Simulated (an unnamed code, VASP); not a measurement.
# GaH3: VASP beside the unnamed code, part 2 of 2

Aim: how closely do two programs agree when they are given the same cell, functional and k mesh? The cell is generated by rule, not measured, and may not be a known phase. The cell is taken from a series of runs on this material, whose earlier steps may have relaxed, scaled, displaced or heated it; both programs get it as it stands.

VASP 6.6.1 and the unnamed code.

So far: The starting structure; the unnamed code: zone-centre phonons, LDA; VASP: zone-centre phonons, LDA.

### 3. VASP: zone-centre phonons, LDA (continued)

Level of this step: LDA; plane waves and PAW (Ga_d, H); invented cell (VASP).

Numbers of over 12 decimals in the logs are rounded to 6 here.

Parts of OUTCAR (step 3):

```text
ion  position               nearest neighbor table
   1  0.000  0.000  0.000-   3 1.72   3 1.72   6 1.73   7 1.73   8 1.73   5 1.73
   2  0.500  0.500  0.000-   4 1.72   4 1.72   6 1.73   7 1.73   8 1.73   5 1.73
   3  0.000  0.000  0.500-   1 1.72   1 1.72
   4  0.500  0.500  0.500-   2 1.72   2 1.72
   5  0.167  0.333  0.000-   1 1.73   2 1.73
   6  0.833  0.667  0.000-   1 1.73   2 1.73
   7  0.333  0.833  0.000-   1 1.73   2 1.73
   8  0.667  0.167  0.000-   1 1.73   2 1.73

  LATTYP: Found a simple tetragonal cell.
 ALAT       =     4.6421991451
 C/A-ratio  =     0.7413164322

 Subroutine GETGRP returns: Found 16 space group operations
 (whereof  8 operations were pure point group operations)

The static configuration has the point symmetry C_4h.
 The point group associated with its full space group is D_4h.

 Found     90 irreducible k-points:

   k-points           NKPTS =     90   k-points in BZ     NKDIM =     90   number of bands    NBANDS=     24

   dimension x,y,z NGX =    36 NGY =   36 NGZ =   28
   dimension x,y,z NGXF=    72 NGYF=   72 NGZF=   56

   ENCUT  =  500.0 eV  36.75 Ry    6.06 a.u.   8.46  8.46  6.27*2*pi/ulx,y,z

   NELECT =      32.0000    total number of electrons

 k-points in reciprocal lattice and weights: Automatic mesh
   0.00000000  0.00000000  0.00000000       0.002
   0.12500000  0.00000000  0.00000000       0.006
   0.25000000  0.00000000  0.00000000       0.006
   0.37500000  0.00000000  0.00000000       0.006
   0.50000000  0.00000000  0.00000000       0.003
   0.12500000  0.12500000  0.00000000       0.006
   0.25000000  0.12500000  0.00000000       0.013
   0.37500000  0.12500000  0.00000000       0.013
   0.50000000  0.12500000  0.00000000       0.006
[...]
-----------------------------------------------------------------------------------
    total drift:                                0.000000      0.000000     -0.000000

 Eigenvectors and eigenvalues of the dynamical matrix
 ----------------------------------------------------

   1 f  =   50.084807 THz   314.692123 2PiTHz 1670.649330 cm-1   207.134025 meV
             X         Y         Z           dx          dy          dz
      0.000000  0.000000  0.000000     0.000000   -0.000000   -0.000000
      2.321100  2.321100  0.000000     0.000000   -0.000000    0.000000
      0.000000  0.000000  1.720669     0.000000    0.000000    0.000000
      2.321100  2.321100  1.720669     0.000000   -0.000000   -0.000000
      0.774849  1.546251  0.000000     0.353553    0.353553    0.000000
      3.867350  3.095948  0.000000    -0.353553   -0.353553   -0.000000
      1.546251  3.867350  0.000000     0.353553   -0.353553   -0.000000
      3.095948  0.774849  0.000000    -0.353553    0.353553   -0.000000

   2 f  =   49.953217 THz   313.865319 2PiTHz 1666.259961 cm-1   206.589813 meV
             X         Y         Z           dx          dy          dz
      0.000000  0.000000  0.000000    -0.000000    0.000000    0.050215
      2.321100  2.321100  0.000000    -0.000000    0.000000    0.050215
      0.000000  0.000000  1.720669    -0.000000    0.000000   -0.680687
      2.321100  2.321100  1.720669    -0.000000    0.000000   -0.680687
      0.774849  1.546251  0.000000    -0.000000   -0.000000    0.130659
      3.867350  3.095948  0.000000     0.000000    0.000000    0.130659
      1.546251  3.867350  0.000000    -0.000000    0.000000    0.130659
      3.095948  0.774849  0.000000     0.000000   -0.000000    0.130659

   3 f  =   49.406259 THz   310.428679 2PiTHz 1648.015398 cm-1   204.327776 meV
             X         Y         Z           dx          dy          dz
      0.000000  0.000000  0.000000    -0.000000    0.000000   -0.048229
      2.321100  2.321100  0.000000    -0.000000    0.000000    0.048229
      0.000000  0.000000  1.720669    -0.000000    0.000000    0.705460
      2.321100  2.321100  1.720669    -0.000000    0.000000   -0.705460
      0.774849  1.546251  0.000000    -0.000000   -0.000000    0.000000
      3.867350  3.095948  0.000000     0.000000    0.000000   -0.000000
      1.546251  3.867350  0.000000    -0.000000    0.000000   -0.000000
      3.095948  0.774849  0.000000     0.000000   -0.000000   -0.000000

   4 f  =   47.043037 THz   295.580119 2PiTHz 1569.186806 cm-1   194.554281 meV
             X         Y         Z           dx          dy          dz
      0.000000  0.000000  0.000000     0.045872   -0.021025   -0.000000
      2.321100  2.321100  0.000000     0.008693   -0.049706    0.000000
      0.000000  0.000000  1.720669     0.115593   -0.071282    0.000000
      2.321100  2.321100  1.720669     0.039608   -0.129900   -0.000000
      0.774849  1.546251  0.000000     0.180418   -0.059042    0.000000
      3.867350  3.095948  0.000000     0.180418   -0.059042    0.000000
      1.546251  3.867350  0.000000    -0.485818    0.454923    0.000000
      3.095948  0.774849  0.000000    -0.485818    0.454923    0.000000

   5 f  =   47.043037 THz   295.580119 2PiTHz 1569.186806 cm-1   194.554281 meV
             X         Y         Z           dx          dy          dz
      0.000000  0.000000  0.000000    -0.021025   -0.045872   -0.000000
      2.321100  2.321100  0.000000    -0.049706   -0.008693   -0.000000
      0.000000  0.000000  1.720669    -0.071282   -0.115593   -0.000000
      2.321100  2.321100  1.720669    -0.129900   -0.039608    0.000000
      0.774849  1.546251  0.000000     0.454923    0.485818    0.000000
      3.867350  3.095948  0.000000     0.454923    0.485818   -0.000000
      1.546251  3.867350  0.000000    -0.059042   -0.180418   -0.000000
      3.095948  0.774849  0.000000    -0.059042   -0.180418    0.000000

   6 f  =   34.168104 THz   214.684529 2PiTHz 1139.725267 cm-1   141.307860 meV
             X         Y         Z           dx          dy          dz
      0.000000  0.000000  0.000000    -0.000000    0.000000   -0.000000
      2.321100  2.321100  0.000000    -0.000000   -0.000000   -0.000000
      0.000000  0.000000  1.720669    -0.000000   -0.000000   -0.000000
      2.321100  2.321100  1.720669    -0.000000   -0.000000    0.000000
      0.774849  1.546251  0.000000    -0.353553   -0.353553   -0.000000
      3.867350  3.095948  0.000000     0.353553    0.353553    0.000000
      1.546251  3.867350  0.000000     0.353553   -0.353553   -0.000000
      3.095948  0.774849  0.000000    -0.353553    0.353553   -0.000000

   7 f  =   27.235037 THz   171.122787 2PiTHz  908.463060 cm-1   112.635013 meV
             X         Y         Z           dx          dy          dz
      0.000000  0.000000  0.000000    -0.000000   -0.000000    0.000000
      2.321100  2.321100  0.000000     0.000000   -0.000000   -0.000000
      0.000000  0.000000  1.720669     0.000000   -0.000000   -0.000000
      2.321100  2.321100  1.720669     0.000000    0.000000   -0.000000
      0.774849  1.546251  0.000000     0.353553   -0.353553   -0.000000
      3.867350  3.095948  0.000000    -0.353553    0.353553   -0.000000
      1.546251  3.867350  0.000000     0.353553    0.353553   -0.000000
      3.095948  0.774849  0.000000    -0.353553   -0.353553   -0.000000

   8 f  =   22.017985 THz   138.343079 2PiTHz  734.440919 cm-1    91.059028 meV
             X         Y         Z           dx          dy          dz
      0.000000  0.000000  0.000000    -0.147382    0.073478    0.000000
      2.321100  2.321100  0.000000     0.029594   -0.162003    0.000000
      0.000000  0.000000  1.720669    -0.157809   -0.075104   -0.000000
      2.321100  2.321100  1.720669    -0.116027   -0.130698    0.000000
      0.774849  1.546251  0.000000     0.159870    0.030570   -0.000000
      3.867350  3.095948  0.000000     0.159870    0.030570    0.000000
      1.546251  3.867350  0.000000     0.469290    0.442277    0.000000
      3.095948  0.774849  0.000000     0.469290    0.442277   -0.000000

   9 f  =   22.017985 THz   138.343079 2PiTHz  734.440919 cm-1    91.059028 meV
             X         Y         Z           dx          dy          dz
      0.000000  0.000000  0.000000    -0.073478   -0.147382   -0.000000
      2.321100  2.321100  0.000000     0.162003    0.029594    0.000000
      0.000000  0.000000  1.720669     0.075104   -0.157809   -0.000000
      2.321100  2.321100  1.720669     0.130698   -0.116027    0.000000
      0.774849  1.546251  0.000000    -0.442277    0.469290    0.000000
      3.867350  3.095948  0.000000    -0.442277    0.469290   -0.000000
      1.546251  3.867350  0.000000    -0.030570    0.159870   -0.000000
      3.095948  0.774849  0.000000    -0.030570    0.159870    0.000000

  10 f  =   20.249331 THz   127.230296 2PiTHz  675.444963 cm-1    83.744465 meV
             X         Y         Z           dx          dy          dz
      0.000000  0.000000  0.000000    -0.000000   -0.000000    0.000000
      2.321100  2.321100  0.000000     0.000000    0.000000    0.000000
      0.000000  0.000000  1.720669     0.000000   -0.000000   -0.000000
      2.321100  2.321100  1.720669     0.000000   -0.000000    0.000000
      0.774849  1.546251  0.000000    -0.353553    0.353553    0.000000
      3.867350  3.095948  0.000000     0.353553   -0.353553   -0.000000
      1.546251  3.867350  0.000000     0.353553    0.353553   -0.000000
      3.095948  0.774849  0.000000    -0.353553   -0.353553    0.000000

  11 f  =   19.122491 THz   120.150155 2PiTHz  637.857646 cm-1    79.084233 meV
             X         Y         Z           dx          dy          dz
      0.000000  0.000000  0.000000    -0.000000    0.000000    0.000000
      2.321100  2.321100  0.000000     0.000000   -0.000000    0.000000
      0.000000  0.000000  1.720669     0.000000    0.000000    0.000000
      2.321100  2.321100  1.720669    -0.000000   -0.000000    0.000000
    [... 145 further lines ...]
      1.546251  3.867350  0.000000    -0.000000    0.000000   -0.082512
      3.095948  0.774849  0.000000    -0.000000    0.000000   -0.082512

 ELASTIC MODULI CONTR FROM IONIC RELAXATION (kBar)
 Direction    XX          YY          ZZ          XY          YZ          ZX
 --------------------------------------------------------------------------------
 XX        -482.0323   -382.8602    -36.6780     -0.0000     -0.0000      0.0000
 YY        -382.8602   -482.0323    -36.6780     -0.0000     -0.0000      0.0000
 ZZ         -36.6780    -36.6780     -3.1108      0.0000     -0.0000      0.0000
 XY          -0.0000     -0.0000     -0.0000    -40.5207     -0.0000      0.0000
 YZ          -0.0000     -0.0000     -0.0000     -0.0000    -22.1123     -0.0000
 ZX           0.0000      0.0000      0.0000      0.0000     -0.0000    -22.1167
 --------------------------------------------------------------------------------
```

### 4. Side by side

Known differences besides the potentials themselves: the cutoff is 420 eV in the unnamed code and 500 eV in VASP; VASP's log shows a relativistic correction to its local exchange, the unnamed code's none. Total energies have different zeros and are not compared.

Both answers:

```csv
quantity,unnamed code,VASP,difference
optical mode 1 (cm⁻¹),71.8,71.2,+0.82 %
optical mode 2 to 3 (cm⁻¹),131.9,132.2,-0.20 %
optical mode 4 (cm⁻¹),344.2,342.8,+0.41 %
optical mode 5 to 6 (cm⁻¹),412.9,412.4,+0.12 %
optical mode 7 (cm⁻¹),529.0,527.0,+0.38 %
optical mode 8 to 9 (cm⁻¹),587.0,587.7,-0.12 %
optical mode 10 to 11 (cm⁻¹),639.0,637.9,+0.17 %
optical mode 12 (cm⁻¹),670.9,675.4,-0.68 %
optical mode 13 to 14 (cm⁻¹),731.6,734.4,-0.39 %
optical mode 15 (cm⁻¹),903.7,908.5,-0.52 %
optical mode 16 (cm⁻¹),1129.1,1139.7,-0.93 %
optical mode 17 to 18 (cm⁻¹),1560.8,1569.2,-0.53 %
optical mode 19 (cm⁻¹),1638.6,1648.0,-0.57 %
optical mode 20 (cm⁻¹),1657.8,1666.3,-0.51 %
optical mode 21 (cm⁻¹),1659.3,1670.6,-0.68 %
```

Modes are paired by rising frequency, not by their patterns, so a pair may set unlike modes beside each other; they are those without the splitting of longitudinal modes.

### 5. Outcome

| Quantity | Value |
| --- | --- |
| r.m.s. difference of the optical zone-centre modes, each program's sorted by frequency (zone-centre phonons, LDA) | 5.4 cm⁻¹ |
| difference in optical mode 16 (zone-centre phonons, LDA) | -0.9 % |

**Reading.** The r.m.s. difference of the optical zone-centre modes, each program's sorted by frequency is 5.4 cm⁻¹ (zone-centre phonons, LDA). Among the rows given in per cent, the largest difference of the zone-centre phonons, LDA pair is in optical mode 16, -0.9 %. Such differences can come from data sets, numerical settings and the points named under the comparisons, not from the functional's error against experiment.

Wall times of the underlying runs (DFPT phonons, LDA, GaH3, 8 atoms, k-mesh 8×8×10), on shared hosts:

| program | cutoff | hardware | wall time |
| --- | --- | --- | --- |
| VASP | 500 eV | 2 MPI ranks of Intel Xeon Platinum 8259CL at 2.50GHz (Skylake/Cascade Lake) | not given |
| unnamed code | 420 eV | 4 threads of Arm Neoverse V2 | 44 s |

[Lines on the potential files, build, host, timing and source positions are cut from VASP's logs without a mark.]

[Logs are printed without paths, hosts, clocks, repeated set-up lines and the standing remarks that a program may print on its own settings, such as how far it seeks lower states.]

[Hosts, paths, dates, database ids (printed as entryN), source tags and the programs' standing remarks are cut or masked in the printed files.]

[VASP runs that did not converge can be left out without a line of their own.]
